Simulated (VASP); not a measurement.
# AlCr2C: magnetic orders, part 2 of 5

Wanted: the lowest of several collinear orders of AlCr2C. The start is a computed cell from the Materials Project.

VASP 6.6.1, plane waves and PAW; the level of theory is named at each step.

Still holding for the runs below: The magnetic state follows from one typed start and may not be the lowest. The k-mesh is coarse for a metal. A U on the itinerant d states of such a compound is hard to justify; it moves the bands at the Fermi level and favours large moments.

So far: Starting point; Magnetic order, start order fm, signs ++++.

## Step 2: Magnetic order, start order fm, signs ++++ (continued)

Level of this step: PBE, DFT+U (Cr d 5 eV), spin-polarised, from parallel moments; plane waves and PAW (Cr, Al, C) (VASP).

Spin density in the ac plane at fractional y = 0.333, with atoms of Cr and Al within 0.2 Å of it.

Ten even steps from '_' (-0.1 e/Å³) to '@' (2.6 e/Å³), each cell a mean:
```
______________..::::--::::..__
____________..--**%%@@%%**--..
____________..--++######++--..
________________..........____
______________________________
______________________________
______________________________
______________________________
______________..::------::..__
____________::--**%%@@%%**--::
____________..::==**##**==::..
________________..........____
______________________________
__........____________________
__........____________________
______________________________
______________________________
______________________________
______________________________
______________________________
______________________________
__........____________________
______________________________
______________________________
```
Columns run along a (2.8 Å), rows up along c (12.6 Å). Atoms in or near the plane, at fractional coordinates: Cr at (0.67, 0.59), Cr at (0.67, 0.91), Al at (0.67, 0.25).

Valence density in the ac plane at fractional y = 0.333, with atoms of Cr and Al within 0.2 Å of it. It is the smooth field of the valence electrons, not physical close to the nuclei.

Values in e/Å³, 24 rows by 15 columns, each cell a mean:
```
0.5 0.5 0.6 0.6 0.5 0.5 0.5 0.6 0.7 0.9 1.0 0.9 0.7 0.6 0.5
0.4 0.3 0.3 0.3 0.3 0.4 0.7 1.3 2.1 2.8 3.1 2.8 2.1 1.3 0.7
0.3 0.2 0.2 0.2 0.2 0.3 0.5 1.1 1.7 2.4 2.6 2.4 1.7 1.1 0.5
0.2 0.2 0.2 0.2 0.2 0.2 0.3 0.3 0.4 0.5 0.5 0.5 0.4 0.3 0.3
0.2 0.2 0.2 0.2 0.2 0.2 0.2 0.2 0.2 0.2 0.2 0.2 0.2 0.2 0.2
0.2 0.2 0.2 0.2 0.2 0.2 0.2 0.2 0.2 0.2 0.2 0.2 0.2 0.2 0.2
0.2 0.2 0.2 0.2 0.2 0.2 0.2 0.2 0.2 0.2 0.2 0.2 0.2 0.2 0.2
0.2 0.2 0.2 0.2 0.2 0.2 0.2 0.2 0.3 0.3 0.3 0.3 0.3 0.2 0.2
0.2 0.2 0.2 0.2 0.2 0.2 0.3 0.5 0.8 1.0 1.1 1.0 0.8 0.5 0.3
0.3 0.3 0.2 0.2 0.3 0.3 0.7 1.3 2.2 3.0 3.3 3.0 2.2 1.3 0.7
0.4 0.4 0.4 0.4 0.4 0.4 0.6 1.0 1.6 2.1 2.3 2.1 1.6 1.0 0.6
0.5 0.6 0.7 0.7 0.6 0.5 0.5 0.4 0.4 0.5 0.5 0.5 0.4 0.4 0.5
0.5 0.6 0.7 0.7 0.6 0.5 0.4 0.3 0.2 0.2 0.2 0.2 0.2 0.3 0.4
0.4 0.5 0.6 0.6 0.5 0.4 0.3 0.2 0.2 0.2 0.2 0.2 0.2 0.2 0.3
0.3 0.4 0.4 0.4 0.4 0.3 0.2 0.2 0.2 0.2 0.2 0.2 0.2 0.2 0.2
0.2 0.2 0.2 0.2 0.2 0.2 0.2 0.3 0.3 0.3 0.3 0.3 0.3 0.3 0.2
0.2 0.2 0.2 0.2 0.2 0.2 0.2 0.2 0.2 0.2 0.2 0.2 0.2 0.2 0.2
0.2 0.2 0.2 0.2 0.2 0.2 0.2 0.2 0.1 0.0 0.0 0.0 0.1 0.2 0.2
0.2 0.2 0.2 0.2 0.2 0.2 0.2 0.2 0.1 0.1 0.1 0.1 0.1 0.2 0.2
0.2 0.2 0.2 0.2 0.2 0.2 0.2 0.3 0.3 0.3 0.3 0.3 0.3 0.3 0.2
0.2 0.3 0.3 0.3 0.3 0.2 0.2 0.2 0.2 0.2 0.2 0.2 0.2 0.2 0.2
0.3 0.4 0.5 0.5 0.4 0.3 0.3 0.2 0.2 0.2 0.2 0.2 0.2 0.2 0.3
0.4 0.6 0.6 0.6 0.6 0.4 0.3 0.3 0.2 0.2 0.2 0.2 0.2 0.3 0.3
0.5 0.7 0.7 0.7 0.7 0.5 0.4 0.3 0.3 0.2 0.2 0.2 0.3 0.3 0.4
```
Columns run along a (2.8 Å), rows up along c (12.6 Å). Atoms in or near the plane, at fractional coordinates: Cr at (0.67, 0.59), Cr at (0.67, 0.91), Al at (0.67, 0.25).

The largest moment at the end is 3.19 μB, and the moments of the cell sum to 11.06 μB.

## Step 3: Magnetic order, start order AFM 1, signs +--+

This step: PBE, DFT+U (Cr d 5 eV), spin-polarised, from moments of both signs; plane waves and PAW (Cr, Al, C) (VASP 6.6.1).

Contents of INCAR:

```
SYSTEM = AlCr2C
PREC = Normal
ENCUT = 480
EDIFF = 1E-06
NELM = 150
ISMEAR = 0
SIGMA = 0.05
LREAL = .FALSE.
ALGO = Normal
GGA = PE
NBANDS = 33
ISPIN = 2
MAGMOM = 3 -3 -3 3 0 0 0 0
LDAU = .TRUE.
LDAUTYPE = 2
LDAUL = 2 -1 -1
LDAUU = 5 0 0
LDAUJ = 0 0 0
LDAUPRINT = 1
LASPH = .TRUE.
LMAXMIX = 4
LORBIT = 11
LWAVE = .FALSE.
LCHARG = .TRUE.
AMIX = 0.2
BMIX = 1E-04
AMIX_MAG = 0.8
BMIX_MAG = 1E-04
```

Contents of POSCAR:

```
AlCr2C
1.0
    2.8251010646      0.0000000000      0.0000000000
   -1.4125505323      2.4466092902      0.0000000000
    0.0000000000      0.0000000000     12.6013736800
Cr Al C
4 2 2
Direct
    0.3333333333      0.6666666667      0.0850588400
    0.6666666667      0.3333333333      0.5850588400
    0.6666666667      0.3333333333      0.9149411600
    0.3333333333      0.6666666667      0.4149411600
    0.3333333333      0.6666666667      0.7500000000
    0.6666666667      0.3333333333      0.2500000000
    0.0000000000      0.0000000000      0.0000000000
    0.0000000000      0.0000000000      0.5000000000
```

Contents of KPOINTS:

```
Automatic mesh
0
Gamma
7 7 2
0 0 0
```

PAW data sets: Cr, Al and C (PBE family, release 64).

Run with:

```
> mpirun -np 1 vasp_std
```

Log:

```text
[... set-up lines as in an earlier step ...]
 entering main loop
       N       E                     dE             d eps       ncg     rms          rms(c)
DAV:   1     0.287992197886E+03    0.28799E+03   -0.13403E+04  2112   0.117E+03
DAV:   2    -0.108138500063E+02   -0.29881E+03   -0.28128E+03  2112   0.290E+02
DAV:   3    -0.542011734582E+02   -0.43387E+02   -0.41085E+02  3219   0.116E+02
DAV:   4    -0.569241726414E+02   -0.27230E+01   -0.26861E+01  3302   0.347E+01
DAV:   5    -0.569770646378E+02   -0.52892E-01   -0.52810E-01  3264   0.506E+00    0.448E+01
DAV:   6    -0.447432308201E+02    0.12234E+02   -0.35457E+01  3725   0.617E+01    0.183E+01
DAV:   7    -0.453236081008E+02   -0.58038E+00   -0.73243E+00  3788   0.220E+01    0.115E+01
DAV:   8    -0.455542913130E+02   -0.23068E+00   -0.12949E+00  3697   0.924E+00    0.833E+00
DAV:   9    -0.454992137369E+02    0.55078E-01   -0.10252E+00  3410   0.101E+01    0.480E+00
DAV:  10    -0.455641761736E+02   -0.64962E-01   -0.11114E-01  3225   0.342E+00    0.104E+00
DAV:  11    -0.455628536114E+02    0.13226E-02   -0.26859E-02  3453   0.150E+00    0.535E-01
DAV:  12    -0.455667563028E+02   -0.39027E-02   -0.16148E-02  3665   0.101E+00    0.277E-01
DAV:  13    -0.455669246106E+02   -0.16831E-03   -0.20258E-03  2756   0.504E-01    0.206E-01
DAV:  14    -0.455673110587E+02   -0.38645E-03   -0.67569E-04  3402   0.201E-01    0.136E-01
DAV:  15    -0.455675653087E+02   -0.25425E-03   -0.35651E-04  3448   0.173E-01    0.807E-02
DAV:  16    -0.455677551317E+02   -0.18982E-03   -0.45438E-04  3561   0.162E-01    0.376E-02
DAV:  17    -0.455677649843E+02   -0.98526E-05   -0.55830E-05  2676   0.695E-02    0.278E-02
DAV:  18    -0.455677764407E+02   -0.11456E-04   -0.75797E-06  3231   0.267E-02    0.138E-02
DAV:  19    -0.455677830043E+02   -0.65636E-05   -0.10574E-05  3422   0.358E-02    0.724E-03
DAV:  20    -0.455677839276E+02   -0.92330E-06   -0.67450E-06  2539   0.196E-02
   1 F= -.45567784E+02 E0= -.45565388E+02  d E =-.479197E-02  mag=    -0.0000
```

Wall time 44 s (1 MPI rank of Intel Xeon 6975P-C (Granite Rapids), shared host); peak memory 0.19 GiB.

OUTCAR, selected parts (step 3):

```text
 Found     16 irreducible k-points:

   NELECT =      38.0000    total number of electrons

atom =   1  type =  1  l = 2

 onsite density matrix

spin component  1

  0.8017  0.0000  0.0000  0.1350  0.0000
  0.0000  0.7075 -0.0000 -0.0000  0.1350
  0.0000 -0.0000  0.8619 -0.0000 -0.0000
  0.1350 -0.0000 -0.0000  0.7075 -0.0000
  0.0000  0.1350 -0.0000 -0.0000  0.8017

spin component  2

  0.1608 -0.0000 -0.0000 -0.0794  0.0000
 -0.0000  0.1861  0.0000 -0.0000 -0.0794
 -0.0000  0.0000  0.0986  0.0000 -0.0000
 -0.0794 -0.0000  0.0000  0.1861 -0.0000
  0.0000 -0.0794 -0.0000 -0.0000  0.1608

 occupancies and eigenvectors

  o =  0.0930  v =  0.0000  0.0000  0.0000  0.0000  0.0000  0.0001  0.6489  0.0000  0.0001  0.7609      0.0000  0.0000  0.0000  0.0000  0.0000  0.0000  0.0000  0.0000  0.0000  0.0000
  o =  0.0930  v =  0.0000  0.0000  0.0000  0.0000  0.0000 -0.7609  0.0001 -0.0000 -0.6489  0.0001      0.0000  0.0000  0.0000  0.0000  0.0000  0.0000  0.0000  0.0000  0.0000  0.0000
  o =  0.0986  v =  0.0000  0.0000  0.0000  0.0000  0.0000  0.0000  0.0000 -1.0000  0.0000  0.0000      0.0000  0.0000  0.0000  0.0000  0.0000  0.0000  0.0000  0.0000  0.0000  0.0000
  o =  0.2539  v =  0.0000  0.0000  0.0000  0.0000  0.0000 -0.0000 -0.7609 -0.0000  0.0000  0.6489      0.0000  0.0000  0.0000  0.0000  0.0000  0.0000  0.0000  0.0000  0.0000  0.0000
  o =  0.2539  v =  0.0000  0.0000  0.0000  0.0000  0.0000  0.6489 -0.0000 -0.0000 -0.7609  0.0000      0.0000  0.0000  0.0000  0.0000  0.0000  0.0000  0.0000  0.0000  0.0000  0.0000
  o =  0.6116  v =  0.0000 -0.8153  0.0000 -0.0000  0.5790  0.0000  0.0000  0.0000  0.0000  0.0000      0.0000  0.0000  0.0000  0.0000  0.0000  0.0000  0.0000  0.0000  0.0000  0.0000
  o =  0.6116  v = -0.5790  0.0000  0.0000  0.8153  0.0000  0.0000  0.0000  0.0000  0.0000  0.0000      0.0000  0.0000  0.0000  0.0000  0.0000  0.0000  0.0000  0.0000  0.0000  0.0000
  o =  0.8619  v =  0.0000 -0.0000 -1.0000  0.0000 -0.0000  0.0000  0.0000  0.0000  0.0000  0.0000      0.0000  0.0000  0.0000  0.0000  0.0000  0.0000  0.0000  0.0000  0.0000  0.0000
  o =  0.8976  v =  0.0000  0.5790 -0.0000  0.0000  0.8153  0.0000  0.0000  0.0000  0.0000  0.0000      0.0000  0.0000  0.0000  0.0000  0.0000  0.0000  0.0000  0.0000  0.0000  0.0000
  o =  0.8976  v = -0.8153  0.0000 -0.0000 -0.5790 -0.0000  0.0000  0.0000  0.0000  0.0000  0.0000      0.0000  0.0000  0.0000  0.0000  0.0000  0.0000  0.0000  0.0000  0.0000  0.0000

atom =   2  type =  1  l = 2

 onsite density matrix

spin component  1

  0.1608  0.0000  0.0000  0.0794  0.0000
  0.0000  0.1861 -0.0000  0.0000  0.0794
  0.0000 -0.0000  0.0986 -0.0000 -0.0000
  0.0794  0.0000 -0.0000  0.1861 -0.0000
  0.0000  0.0794 -0.0000 -0.0000  0.1608

spin component  2

  0.8017  0.0000 -0.0000 -0.1350 -0.0000
  0.0000  0.7075  0.0000  0.0000 -0.1350
 -0.0000  0.0000  0.8619  0.0000 -0.0000
 -0.1350  0.0000  0.0000  0.7075 -0.0000
 -0.0000 -0.1350 -0.0000 -0.0000  0.8017

 occupancies and eigenvectors

  o =  0.0930  v =  0.0000 -0.6489  0.0000 -0.0000  0.7609  0.0000  0.0000  0.0000  0.0000  0.0000      0.0000  0.0000  0.0000  0.0000  0.0000  0.0000  0.0000  0.0000  0.0000  0.0000
  o =  0.0930  v = -0.7609 -0.0000  0.0000  0.6489  0.0000  0.0000  0.0000  0.0000  0.0000  0.0000      0.0000  0.0000  0.0000  0.0000  0.0000  0.0000  0.0000  0.0000  0.0000  0.0000
  o =  0.0986  v = -0.0000 -0.0000 -1.0000  0.0000  0.0000  0.0000  0.0000  0.0000  0.0000  0.0000      0.0000  0.0000  0.0000  0.0000  0.0000  0.0000  0.0000  0.0000  0.0000  0.0000
  o =  0.2539  v =  0.0000  0.7609 -0.0000 -0.0000  0.6489  0.0000  0.0000  0.0000  0.0000  0.0000      0.0000  0.0000  0.0000  0.0000  0.0000  0.0000  0.0000  0.0000  0.0000  0.0000
  o =  0.2539  v =  0.6489 -0.0000 -0.0000  0.7609  0.0000  0.0000  0.0000  0.0000  0.0000  0.0000      0.0000  0.0000  0.0000  0.0000  0.0000  0.0000  0.0000  0.0000  0.0000  0.0000
  o =  0.6116  v =  0.0000  0.0000  0.0000  0.0000  0.0000  0.0000  0.8153  0.0000  0.0000  0.5790      0.0000  0.0000  0.0000  0.0000  0.0000  0.0000  0.0000  0.0000  0.0000  0.0000
  o =  0.6116  v =  0.0000  0.0000  0.0000  0.0000  0.0000 -0.5790  0.0000 -0.0000 -0.8153 -0.0000      0.0000  0.0000  0.0000  0.0000  0.0000  0.0000  0.0000  0.0000  0.0000  0.0000
  o =  0.8619  v =  0.0000  0.0000  0.0000  0.0000  0.0000  0.0000  0.0000 -1.0000  0.0000 -0.0000      0.0000  0.0000  0.0000  0.0000  0.0000  0.0000  0.0000  0.0000  0.0000  0.0000
  o =  0.8976  v =  0.0000  0.0000  0.0000  0.0000  0.0000  0.0000 -0.5790 -0.0000  0.0000  0.8153      0.0000  0.0000  0.0000  0.0000  0.0000  0.0000  0.0000  0.0000  0.0000  0.0000
  o =  0.8976  v =  0.0000  0.0000  0.0000  0.0000  0.0000 -0.8153  0.0000  0.0000  0.5790  0.0000      0.0000  0.0000  0.0000  0.0000  0.0000  0.0000  0.0000  0.0000  0.0000  0.0000

atom =   3  type =  1  l = 2

 onsite density matrix

spin component  1

  0.1608 -0.0000  0.0000 -0.0794  0.0000
 -0.0000  0.1861  0.0000 -0.0000 -0.0794
  0.0000  0.0000  0.0986  0.0000 -0.0000
 -0.0794 -0.0000  0.0000  0.1861 -0.0000
  0.0000 -0.0794 -0.0000 -0.0000  0.1608

spin component  2

  0.8017 -0.0000  0.0000  0.1350 -0.0000
 -0.0000  0.7075 -0.0000 -0.0000  0.1350
  0.0000 -0.0000  0.8619 -0.0000 -0.0000
  0.1350 -0.0000 -0.0000  0.7075  0.0000
 -0.0000  0.1350 -0.0000  0.0000  0.8017

 occupancies and eigenvectors

[...]
0.0000  0.1861 -0.0000  0.0000  0.0794
 -0.0000 -0.0000  0.0986  0.0000 -0.0000
  0.0794  0.0000  0.0000  0.1861 -0.0000
  0.0000  0.0794 -0.0000 -0.0000  0.1608

 occupancies and eigenvectors

  o =  0.0930  v =  0.0000  0.0000  0.0000  0.0000  0.0000 -0.0002 -0.6489  0.0000  0.0002  0.7609      0.0000  0.0000  0.0000  0.0000  0.0000  0.0000  0.0000  0.0000  0.0000  0.0000
  o =  0.0930  v =  0.0000  0.0000  0.0000  0.0000  0.0000  0.7609 -0.0002  0.0000 -0.6489  0.0002      0.0000  0.0000  0.0000  0.0000  0.0000  0.0000  0.0000  0.0000  0.0000  0.0000
  o =  0.0986  v =  0.0000  0.0000  0.0000  0.0000  0.0000 -0.0000  0.0000  1.0000  0.0000 -0.0000      0.0000  0.0000  0.0000  0.0000  0.0000  0.0000  0.0000  0.0000  0.0000  0.0000
  o =  0.2539  v =  0.0000  0.0000  0.0000  0.0000  0.0000  0.0000  0.7609 -0.0000 -0.0000  0.6489      0.0000  0.0000  0.0000  0.0000  0.0000  0.0000  0.0000  0.0000  0.0000  0.0000
  o =  0.2539  v =  0.0000  0.0000  0.0000  0.0000  0.0000  0.6489 -0.0000 -0.0000  0.7609 -0.0000      0.0000  0.0000  0.0000  0.0000  0.0000  0.0000  0.0000  0.0000  0.0000  0.0000
  o =  0.6116  v =  0.0000  0.8153  0.0000 -0.0000  0.5790  0.0000  0.0000  0.0000  0.0000  0.0000      0.0000  0.0000  0.0000  0.0000  0.0000  0.0000  0.0000  0.0000  0.0000  0.0000
  o =  0.6116  v = -0.5790  0.0000  0.0000 -0.8153 -0.0000  0.0000  0.0000  0.0000  0.0000  0.0000      0.0000  0.0000  0.0000  0.0000  0.0000  0.0000  0.0000  0.0000  0.0000  0.0000
  o =  0.8619  v =  0.0000  0.0000 -1.0000 -0.0000 -0.0000  0.0000  0.0000  0.0000  0.0000  0.0000      0.0000  0.0000  0.0000  0.0000  0.0000  0.0000  0.0000  0.0000  0.0000  0.0000
  o =  0.8976  v =  0.0000 -0.5790 -0.0000  0.0000  0.8153  0.0000  0.0000  0.0000  0.0000  0.0000      0.0000  0.0000  0.0000  0.0000  0.0000  0.0000  0.0000  0.0000  0.0000  0.0000
  o =  0.8976  v = -0.8153  0.0000 -0.0000  0.5790  0.0000  0.0000  0.0000  0.0000  0.0000  0.0000      0.0000  0.0000  0.0000  0.0000  0.0000  0.0000  0.0000  0.0000  0.0000  0.0000

 E-fermi :   8.5141

 spin component 1
 k-point     1 :       0.0000    0.0000    0.0000
  band No.  band energies     occupation
    ...
     14       5.8734      1.00000
     15       5.8981      1.00000
     16       5.8981      1.00000
     17       6.9429      1.00000
     18       8.4023      0.99922
     19       9.1843      0.00000
     20       9.1843      0.00000
     21       9.2045      0.00000
     22       9.2045      0.00000
     23      12.1462      0.00000
    ...

 k-point     2 :       0.1429    0.0000    0.0000
  band No.  band energies     occupation
    ...
     14       5.8017      1.00000
     15       5.8306      1.00000
     16       6.4846      1.00000
     17       6.8054      1.00000
     18       7.6431      1.00000
     19       8.8926      0.00000
     20       9.3639      0.00000
     21       9.3906      0.00000
     22       9.9369      0.00000
     23      11.5900      0.00000
    ...

 k-point     3 :       0.2857    0.0000    0.0000
  band No.  band energies     occupation
    ...
     14       6.0771      1.00000
     15       6.1036      1.00000
     16       6.1275      1.00000
     17       6.2563      1.00000
     18       7.6812      1.00000
     19       8.6115      0.00294
     20       9.5928      0.00000
     21       9.6477      0.00000
     22       9.9785      0.00000
     23      10.8221      0.00000
    ...

 k-point     4 :       0.4286    0.0000    0.0000
  band No.  band energies     occupation
    ...
     16       6.7624      1.00000
     17       6.7736      1.00000
     18       6.8123      1.00000
     19       7.6801      1.00000
     20       8.5076      0.57347
     21       9.4997      0.00000
     22       9.5994      0.00000
     23      10.7430      0.00000
     24      11.1396      0.00000
     25      11.3309      0.00000
    ...

  Total       24.1002717     24.1002717     24.1757245      0.0000000     -0.0000000      0.0000000
  in kB      443.3186691    443.3186691    444.7066063      0.0000000     -0.0000000      0.0000000
  external PRESSURE =     443.7813148 kB  Pullay stress =       0.0000000 kB

 POSITION                                       TOTAL-FORCE (eV/Angst)
 -----------------------------------------------------------------------------------
     -0.00000      1.63107      1.07186        -0.000000      0.000000      1.740939
      1.41255      0.81554      7.37255         0.000000      0.000000      1.740939
      1.41255      0.81554     11.52952         0.000000     -0.000000     -1.740939
     -0.00000      1.63107      5.22883         0.000000      0.000000     -1.740939
     -0.00000      1.63107      9.45103        -0.000000      0.000000      0.000000
      1.41255      0.81554      3.15034         0.000000      0.000000      0.000000
      0.00000      0.00000      0.00000         0.000000      0.000000      0.000000
      0.00000      0.00000      6.30069         0.000000      0.000000      0.000000
 -----------------------------------------------------------------------------------
    total drift:                               -0.000000      0.000000     -0.000000

  FREE ENERGIE OF THE ION-ELECTRON SYSTEM (eV)
  ---------------------------------------------------
  free  energy   TOTEN  =       -45.5677839276 eV

  energy  without entropy=      -45.5629919577  energy(sigma->0) =      -45.56538794

 total charge
# of ion       s       p       d       tot
------------------------------------------
    1        0.503   0.821   4.628   5.952
    2        0.503   0.821   4.628   5.952
    3        0.503   0.821   4.628   5.952
    4        0.503   0.821   4.628   5.952
    5        0.438   0.431   0.000   0.869
    6        0.438   0.431   0.000   0.869
    7        0.915   1.650   0.000   2.564
    8        0.915   1.650   0.000   2.564
--------------------------------------------------
tot          4.718   7.445  18.511  30.674

 magnetization (x)
# of ion       s       p       d       tot
------------------------------------------
    1        0.025   0.048   3.075   3.148
    2       -0.025  -0.048  -3.075  -3.148
    3       -0.025  -0.048  -3.075  -3.148
    4        0.025   0.048   3.075   3.148
    5        0.036   0.055   0.000   0.090
    6       -0.036  -0.055   0.000  -0.090
    7        0.000   0.000   0.000   0.000
    8        0.000   0.000   0.000   0.000
--------------------------------------------------
tot          0.000   0.000   0.000   0.000

[... 9 parts as in an earlier step ...]

[... 4 further parts left out ...]
```

Numbers from this step:

* electronic cycles: 20
* free energy (TOTEN): -45.57 eV
* energy at zero smearing: -45.57 eV
* Fermi energy: 8.514 eV

Spin moment in the PAW sphere by atom:

```
atom  spin moment in the PAW sphere (μB)
 Cr1                                3.15
 Cr2                               -3.15
 Cr3                               -3.15
 Cr4                                3.15
 Al5                                0.09
 Al6                               -0.09
  C7                                0.00
  C8                                0.00
```

Force by atom:

```
atom  x (eV/Å)  y (eV/Å)  z (eV/Å)  size
 Cr1      0.00      0.00      1.74  1.74
 Cr2      0.00      0.00      1.74  1.74
 Cr3      0.00      0.00     -1.74  1.74
 Cr4      0.00      0.00     -1.74  1.74
 Al5      0.00      0.00      0.00  0.00
 Al6      0.00      0.00      0.00  0.00
  C7      0.00      0.00      0.00  0.00
  C8      0.00      0.00      0.00  0.00
```

[end of part 2 of 5]

[Lines on the potential files, build, host, timing and source positions are cut from VASP's logs without a mark.]

[Logs are printed without paths, hosts, clocks, repeated set-up lines and the standing remarks that a program may print on its own settings, such as how far it seeks lower states.]

[Hosts, paths, dates, database ids (printed as entryN), source tags and the programs' standing remarks are cut or masked in the printed files.]

[In band tables of VASP the shares of atoms and orbitals are scaled to a sum of 1 inside the atoms' spheres.]

[Runs that stopped without an error message from VASP are left out.]
